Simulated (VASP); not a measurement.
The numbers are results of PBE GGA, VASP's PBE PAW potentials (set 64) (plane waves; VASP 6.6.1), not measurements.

VASP input:

### POSCAR
```
Ge(100) with 4 Br
1
    8.1458700000     0.0000000000     0.0000000000
    0.0000000000     8.1458700000     0.0000000000
    0.0000000000     0.0000000000    28.2402000000
Ge H Br
32 8 4
Direct
  1.0000000000   0.0000000000   0.2998731916
  0.2500000000   0.0000000000   0.3497165485
  0.2500000000   0.2461919313   0.4019358318
  0.0000000000   0.2449488538   0.4531543093
  0.0000000000   0.0000000000   0.5077625313
  0.2500000000   0.0000000000   0.5602574730
  0.2500000000   0.2618407401   0.6076290976
  0.0000000000   0.3424079930   0.6529971202
  0.0000000000   0.5000000000   0.3014234429
  0.2500000000   0.5000000000   0.3517530142
  0.2500000000   0.7538080687   0.4019358318
  0.0000000000   0.7550511462   0.4531543093
  0.0000000000   0.5000000000   0.5013689536
  0.2500000000   0.5000000000   0.5514008636
  0.2500000000   0.7381592599   0.6076290976
  0.0000000000   0.6575920070   0.6529971202
  0.5000000000   0.0000000000   0.2998731916
  0.7500000000   0.0000000000   0.3497165485
  0.7500000000   0.2461919313   0.4019358318
  0.5000000000   0.2449488538   0.4531543093
  0.5000000000   0.0000000000   0.5077625313
  0.7500000000   0.0000000000   0.5602574730
  0.7500000000   0.2618407401   0.6076290976
  0.5000000000   0.3424079930   0.6529971202
  0.5000000000   0.5000000000   0.3014234429
  0.7500000000   0.5000000000   0.3517530142
  0.7500000000   0.7538080687   0.4019358318
  0.5000000000   0.7550511462   0.4531543093
  0.5000000000   0.5000000000   0.5013689536
  0.7500000000   0.5000000000   0.5514008636
  0.7500000000   0.7381592599   0.6076290976
  0.5000000000   0.6575920070   0.6529971202
  0.0000000000   0.1505737273   0.2662005320
  0.0000000000   0.8494262727   0.2662005320
  0.0000000000   0.6509059255   0.2679472317
  0.0000000000   0.3490940745   0.2679472317
  0.5000000000   0.1505737273   0.2662005320
  0.5000000000   0.8494262727   0.2662005320
  0.5000000000   0.6509059255   0.2679472317
  0.5000000000   0.3490940745   0.2679472317
  0.0000000000   0.2475198626   0.7311048681
  0.0000000000   0.7524801374   0.7311048681
  0.5000000000   0.2475198626   0.7311048681
  0.5000000000   0.7524801374   0.7311048681
```

**KPOINTS**
```
Regular mesh
0
G
  4 4 1
0 0 0
```

INCAR:
```
IDIPOL  =  3
LMAXMIX  =  4
SYSTEM  =  Ge(100) with 4 Br
NELM  =  100   # most electronic steps
LCHARG  =  .FALSE.
NELMIN  =  4
GGA  =  PE   # PBE
SIGMA  =  0.05
EDIFF  =  1E-6   # SCF stop (eV)
ISMEAR  =  0   # Gaussian
ALGO  =  Normal
LDIPOL  =  .TRUE.
LORBIT  =  11   # lm-projected
LVHAR  =  .TRUE.
SYMPREC  =  1E-4
DIPOL  =  0.5 0.5 0.5
PREC  =  Normal
LASPH  =  .TRUE.   # aspherical one-centre terms
LWAVE  =  .FALSE.
LREAL  =  Auto
ENCUT  =  450   # plane-wave cut-off (eV)
```

POTCAR, in this order: Ge H Br (PBE.64 set). Program: vasp_std. Read from the step before: WAVECAR.

What VASP printed:

OUTCAR:
```
 ion  position               nearest neighbor table
   1  0.000  0.000  0.300-  33 1.55  34 1.55   2 2.48  18 2.48
   2  0.250  0.000  0.350-   1 2.48  17 2.48  11 2.49   3 2.49
   3  0.250  0.246  0.402-   2 2.49   4 2.50  20 2.50  10 2.51
   4  0.000  0.245  0.453-  13 2.48   3 2.50  19 2.50   5 2.52
   5  0.000  0.000  0.508-   6 2.52  22 2.52  12 2.52   4 2.52
   6  0.250  0.000  0.560-   7 2.52  15 2.52   5 2.52  21 2.52
   7  0.250  0.262  0.608-   8 2.49  24 2.49  14 2.51   6 2.52
   8  0.000  0.342  0.653-  41 2.34  23 2.49   7 2.49  16 2.57
   9  0.000  0.500  0.301-  35 1.55  36 1.55  10 2.48  26 2.48
  10  0.250  0.500  0.352-   9 2.48  25 2.48  11 2.51   3 2.51
  11  0.250  0.754  0.402-   2 2.49  12 2.50  28 2.50  10 2.51
  12  0.000  0.755  0.453-  13 2.48  11 2.50  27 2.50   5 2.52
  13  0.000  0.500  0.501-  14 2.48  30 2.48   4 2.48  12 2.48
  14  0.250  0.500  0.551-  13 2.48  29 2.48  15 2.51   7 2.51
  15  0.250  0.738  0.608-  16 2.49  32 2.49  14 2.51   6 2.52
  16  0.000  0.658  0.653-  42 2.34  31 2.49  15 2.49   8 2.57
  17  0.500  0.000  0.300-  37 1.55  38 1.55   2 2.48  18 2.48
  18  0.750  0.000  0.350-   1 2.48  17 2.48  19 2.49  27 2.49
  19  0.750  0.246  0.402-  18 2.49   4 2.50  20 2.50  26 2.51
  20  0.500  0.245  0.453-  29 2.48  19 2.50   3 2.50  21 2.52
  21  0.500  0.000  0.508-   6 2.52  22 2.52  20 2.52  28 2.52
  22  0.750  0.000  0.560-  23 2.52  31 2.52   5 2.52  21 2.52
  23  0.750  0.262  0.608-   8 2.49  24 2.49  30 2.51  22 2.52
  24  0.500  0.342  0.653-  43 2.34  23 2.49   7 2.49  32 2.57
  25  0.500  0.500  0.301-  39 1.55  40 1.55  10 2.48  26 2.48
  26  0.750  0.500  0.352-   9 2.48  25 2.48  19 2.51  27 2.51
  27  0.750  0.754  0.402-  18 2.49  12 2.50  28 2.50  26 2.51
  28  0.500  0.755  0.453-  29 2.48  27 2.50  11 2.50  21 2.52
  29  0.500  0.500  0.501-  14 2.48  30 2.48  28 2.48  20 2.48
  30  0.750  0.500  0.551-  13 2.48  29 2.48  23 2.51  31 2.51
  31  0.750  0.738  0.608-  16 2.49  32 2.49  30 2.51  22 2.52
  32  0.500  0.658  0.653-  44 2.34  31 2.49  15 2.49  24 2.57
  33  0.000  0.151  0.266-   1 1.55
  34  0.000  0.849  0.266-   1 1.55
  35  0.000  0.651  0.268-   9 1.55
  36  0.000  0.349  0.268-   9 1.55
  37  0.500  0.151  0.266-  17 1.55
  38  0.500  0.849  0.266-  17 1.55
  39  0.500  0.651  0.268-  25 1.55
...
```

### OSZICAR
```
       N       E                     dE             d eps       ncg     rms          rms(c)
DAV:   1    -0.177345324694E+03   -0.17735E+03   -0.24857E-07  1367   0.134E-03    0.528E-04
DAV:   2    -0.177345324704E+03   -0.10235E-07   -0.64557E-08  1084   0.848E-04    0.299E-04
DAV:   3    -0.177345324706E+03   -0.17617E-08   -0.23438E-08   975   0.514E-04    0.214E-04
DAV:   4    -0.177345324708E+03   -0.24393E-08   -0.16091E-08   975   0.314E-04
   1 F= -.17734532E+03 E0= -.17734532E+03  d E =-.295331E-12
```

**OUTCAR**
```
------------------------ aborting loop because EDIFF is reached ----------------------------------------
  FORCE on cell =-STRESS in cart. coord.  units (eV):
  Direction    XX          YY          ZZ          XY          YZ          ZX
  --------------------------------------------------------------------------------------
  Total        3.9122964      7.8405591     -1.4808132      0.0000000      0.0000000      0.0000000
  in kB        3.3450269      6.7037051     -1.2661004      0.0000000      0.0000000      0.0000000
  external PRESSURE =       2.9275439 kB  Pullay stress =       0.0000000 kB
  volume of cell :     1873.88
      direct lattice vectors                 reciprocal lattice vectors
     8.145870000  0.000000000  0.000000000     0.122761596  0.000000000  0.000000000
     0.000000000  8.145870000  0.000000000     0.000000000  0.122761596  0.000000000
     0.000000000  0.000000000 28.240200000     0.000000000  0.000000000  0.035410514
 POSITION                                       TOTAL-FORCE (eV/Angst)
 -----------------------------------------------------------------------------------
      0.00000      0.00000      8.46848         0.000000      0.000000      0.009368
      2.03647      0.00000      9.87607         0.000000      0.000000     -0.012423
      2.03647      2.00545     11.35075        -0.000000     -0.009737      0.004539
      0.00000      1.99532     12.79717         0.000000     -0.001749      0.004482
      0.00000      0.00000     14.33932         0.000000      0.000000     -0.013773
      2.03647      0.00000     15.82178        -0.000000      0.000000      0.002221
      2.03647      2.13292     17.15957         0.000000     -0.001333     -0.008053
      0.00000      2.78921     18.44077        -0.000000      0.005859      0.004343
      0.00000      4.07294      8.51226        -0.000000      0.000000      0.000120
      2.03647      4.07294      9.93358         0.000000      0.000000      0.009794
      2.03647      6.14042     11.35075        -0.000000      0.009737      0.004539
      0.00000      6.15055     12.79717        -0.000000      0.001749      0.004482
      0.00000      4.07294     14.15876        -0.000000      0.000000     -0.022793
      2.03647      4.07294     15.57167        -0.000000      0.000000      0.012475
      2.03647      6.01295     17.15957         0.000000      0.001333     -0.008053
      0.00000      5.35666     18.44077        -0.000000     -0.005859      0.004343
      4.07294      0.00000      8.46848        -0.000000      0.000000      0.009368
      6.10940      0.00000      9.87607        -0.000000      0.000000     -0.012423
      6.10940      2.00545     11.35075        -0.000000     -0.009737      0.004539
      4.07294      1.99532     12.79717        -0.000000     -0.001749      0.004482
      4.07294      0.00000     14.33932        -0.000000      0.000000     -0.013773
      6.10940      0.00000     15.82178        -0.000000      0.000000      0.002221
      6.10940      2.13292     17.15957        -0.000000     -0.001333     -0.008053
      4.07294      2.78921     18.44077        -0.000000      0.005859      0.004343
      4.07294      4.07294      8.51226        -0.000000      0.000000      0.000120
      6.10940      4.07294      9.93358        -0.000000      0.000000      0.009794
      6.10940      6.14042     11.35075        -0.000000      0.009737      0.004539
      4.07294      6.15055     12.79717         0.000000      0.001749      0.004482
      4.07294      4.07294     14.15876        -0.000000     -0.000000     -0.022793
      6.10940      4.07294     15.57167        -0.000000      0.000000      0.012475
      6.10940      6.01295     17.15957        -0.000000      0.001333     -0.008053
      4.07294      5.35666     18.44077        -0.000000     -0.005859      0.004343
      0.00000      1.22655      7.51756        -0.000000     -0.001735      0.002089
      0.00000      6.91932      7.51756        -0.000000      0.001735      0.002089
      0.00000      5.30220      7.56688        -0.000000      0.004531      0.003181
      0.00000      2.84367      7.56688        -0.000000     -0.004531      0.003181
      4.07294      1.22655      7.51756        -0.000000     -0.001735      0.002089
      4.07294      6.91932      7.51756         0.000000      0.001735      0.002089
      4.07294      5.30220      7.56688        -0.000000      0.004531      0.003181
      4.07294      2.84367      7.56688        -0.000000     -0.004531      0.003181
      0.00000      2.01626     20.64655         0.000000      0.002581     -0.003075
      0.00000      6.12961     20.64655         0.000000     -0.002581     -0.003075
      4.07294      2.01626     20.64655         0.000000      0.002581     -0.003075
      4.07294      6.12961     20.64655         0.000000     -0.002581     -0.003075
 -----------------------------------------------------------------------------------
    total drift:                                0.000000      0.000000     -0.129871
  FREE ENERGIE OF THE ION-ELECTRON SYSTEM (eV)
  ---------------------------------------------------
  free  energy   TOTEN  =      -177.3453247080 eV

  energy  without entropy=     -177.3453247080  energy(sigma->0) =     -177.34532471

 total charge

# of ion       s       p       d       tot
------------------------------------------
    1        1.103   1.364   0.081   2.548
    2        1.122   1.239   0.054   2.415
    3        1.130   1.208   0.054   2.392
    4        1.133   1.203   0.054   2.390
    5        1.137   1.177   0.051   2.366
    6        1.138   1.167   0.052   2.358
    7        1.141   1.200   0.052   2.393
    8        1.133   1.135   0.079   2.347
    9        1.103   1.362   0.080   2.545
   10        1.124   1.224   0.052   2.399
   11        1.130   1.208   0.054   2.392
   12        1.133   1.203   0.054   2.390
   13        1.132   1.222   0.057   2.411
   14        1.132   1.224   0.055   2.411
   15        1.141   1.200   0.052   2.393
   16        1.133   1.135   0.079   2.347
   17        1.103   1.364   0.081   2.548
   18        1.122   1.239   0.054   2.415
   19        1.130   1.208   0.054   2.392
   20        1.133   1.203   0.054   2.390
   21        1.137   1.177   0.051   2.366
   22        1.138   1.167   0.052   2.358
   23        1.141   1.200   0.052   2.393
   24        1.133   1.135   0.079   2.347
   25        1.103   1.362   0.080   2.545
   26        1.124   1.224   0.052   2.399
   27        1.130   1.208   0.054   2.392
   28        1.133   1.203   0.054   2.390
   29        1.132   1.222   0.057   2.411
   30        1.132   1.224   0.055   2.411
   31        1.141   1.200   0.052   2.393
   32        1.133   1.135   0.079   2.347
   33        0.537   0.014   0.000   0.551
   34        0.537   0.014   0.000   0.551
   35        0.537   0.014   0.000   0.551
   36        0.537   0.014   0.000   0.551
   37        0.537   0.014   0.000   0.551
   38        0.537   0.014   0.000   0.551
   39        0.537   0.014   0.000   0.551
   40        0.537   0.014   0.000   0.551
...
```
(Selected blocks of OUTCAR.)

The cell is a thin slab with vacuum, built from Ge (diamond).
